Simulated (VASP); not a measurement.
An input for Quantum ESPRESSO's pw.x (written as the equivalent of a VASP run, and not itself run):

```
&CONTROL
  calculation = 'scf'
  pseudo_dir = './pseudo'
  outdir = './out'
  tprnfor = .true.
  tstress = .true.
/
&SYSTEM
  ibrav = 0
  nat = 4
  ntyp = 2
  ecutwfc = 96
  occupations = 'tetrahedra'
  input_dft = 'vdw-df2-b86r'
  nspin = 2
  starting_magnetization(1) = 0.27
  starting_magnetization(2) = -0.01
/
&ELECTRONS
  conv_thr = 7.3e-09
  electron_maxstep = 100
/
ATOMIC_SPECIES
  Mn 54.938 Mn.upf
  As 74.922 As.upf
CELL_PARAMETERS angstrom
     1.8135261   -3.1411188    0.0000000
     1.8135261    3.1411188    0.0000000
     0.0000000    0.0000000    5.4375144
ATOMIC_POSITIONS crystal
  Mn   0.0000000  0.0000000  0.5000000
  Mn   0.0000000  0.0000000  0.0000000
  As   0.3333330  0.6666670  0.2500000
  As   0.6666670  0.3333330  0.7500000
K_POINTS automatic
  11 11 7 0 0 0
```

Q: Write the VASP files for the same calculation (rev-vdW-DF2).

A: Several could match; the one computed here: 
### POSCAR
```
MnAs
1.0
  1.8135260532  -3.1411188025   0.0000000000
  1.8135260532   3.1411188025   0.0000000000
  0.0000000000   0.0000000000   5.4375144326
Mn As
2 2
Cartesian
  0.0000000000   0.0000000000   2.7187572163
  0.0000000000   0.0000000000   0.0000000000
  1.8135260532   1.0470416949   1.3593786081
  1.8135260532  -1.0470416949   4.0781358244
```

**KPOINTS**
```
Automatic mesh
0
Gamma
11 11 7
0 0 0
```

INCAR:
```
AGGAC = 0.0
ALGO = Normal
EDIFF = 1E-7
ENCUT = 520
GGA = MK
ISIF = 2
ISMEAR = -5
ISPIN = 2
LASPH = .TRUE.
LCHARG = .TRUE.
LEFG = .TRUE.
LMAXMIX = 4
LORBIT = 11
LREAL = .FALSE.
LUSE_VDW = .TRUE.
LWAVE = .FALSE.
MAGMOM = 2*2.7 2*-0.1
NEDOS = 601
NELM = 100
PARAM1 = 0.1234568
PARAM2 = 0.7114
PREC = Accurate
SYSTEM = MnAs
ZAB_VDW = -1.8867
```

POTCAR, in this order: Mn_pv As (PBE.64 set). Program: vasp_std.

The two are equivalent in intent, not identical: the potentials are each code's own (VASP's PAW set, PseudoDojo norm-conserving files in pw.x), so ENCUT and ecutwfc are chosen apart and not converted; conv_thr bounds pw.x's estimated SCF error, while EDIFF bounds the energy change between steps; starting_magnetization is a fraction of the valence charge and MAGMOM a moment in μB, so they match only roughly; the field gradients of LEFG aren't asked of the other code.

The compound is MnAs in the NiAs type structure. It was relaxed first, which changed the volume by -9 %.
